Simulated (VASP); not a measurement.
Wanted: the native input for a VASP 6.6.1 run.

| Item | Value |
| --- | --- |
| Task | single point |
| Functional | PBE |
| Dispersion | D3(BJ) |
| Potentials or basis | VASP PAW PBE potentials, release 64 (Zr_sv, C, O) |
| Cutoff | 520 eV |
| k mesh | 6 × 6 × 1 |
| Occupations | gaussian, width 0.1 eV |
| Spin | no spin polarisation |
| Dipole correction | yes |
| Further INCAR settings | ALGO = Normal; EDIFF = 1e-06; NBANDS = 28 |

The structure of Zr2CO2 lies in POSCAR:

```
Zr2CO2
1.0
    3.3157000000      0.0000000000      0.0000000000
   -1.6578500000      2.8714804313      0.0000000000
    0.0000000000      0.0000000000     34.0000000000
Zr C O
2 1 2
Direct
    0.3333333333      0.6666666667      0.5393239016
    0.6666666667      0.3333333333      0.4606760984
    0.0000000000      0.0000000000      0.5000000000
    0.0000000000      0.0000000000      0.5752047819
    0.0000000000      0.0000000000      0.4247952181
```

The cell was built by a generator and needn't be a form met in nature.

These files were run (other wordings do the same):

INCAR

```
SYSTEM = Zr2CO2
PREC     = Accurate       ! precision mode
ENCUT    = 520            ! plane-wave cutoff, eV
EDIFF    = 1E-6           ! SCF threshold, eV
ISMEAR   = 0              ! smearing method
SIGMA    = 0.1            ! smearing width, eV
LREAL    = .FALSE.        ! projectors in reciprocal space
LASPH    = .TRUE.         ! aspherical terms in the spheres
NELM     = 60             ! most SCF steps
ALGO     = Normal         ! electronic algorithm
ISIF     = 2              ! what is computed and relaxed
LWAVE    = .FALSE.        ! write WAVECAR
LCHARG   = .TRUE.         ! write CHGCAR
LDIPOL   = .TRUE.       
IDIPOL   = 3            
DIPOL    = 0.5 0.5 0.500
GGA      = PE             ! functional
IVDW     = 12             ! dispersion correction
LELF     = .TRUE.         ! ELF
LVHAR    = .TRUE.       
LVACPOTAV= .TRUE.       
NBANDS   = 28             ! bands
```

KPOINTS

```
Automatic mesh
0
G
  6 6 1
  0 0 0
```

Potentials or basis: VASP PAW PBE potentials, release 64 (Zr_sv, C, O).

Run with:

```bash
$ cat potpaw_PBE.64/Zr_sv/POTCAR potpaw_PBE.64/C/POTCAR potpaw_PBE.64/O/POTCAR > POTCAR
$ mpirun -np 1 vasp_std > vasp.out
```

It gave:

```
Largest force                          : 3.489 eV/Å
Band gap on the k mesh                 : 0.13 eV, indirect (least direct gap 0.16 eV)
Dispersion energy per atom             : -0.205 eV
Ionisation potential of the upper face : 7.40 eV
```

It took 2.1 min on 1 thread of Intel(R) Xeon(R) Platinum 8488C (Sapphire Rapids), with other jobs on the host, peak memory 0.49 GiB.
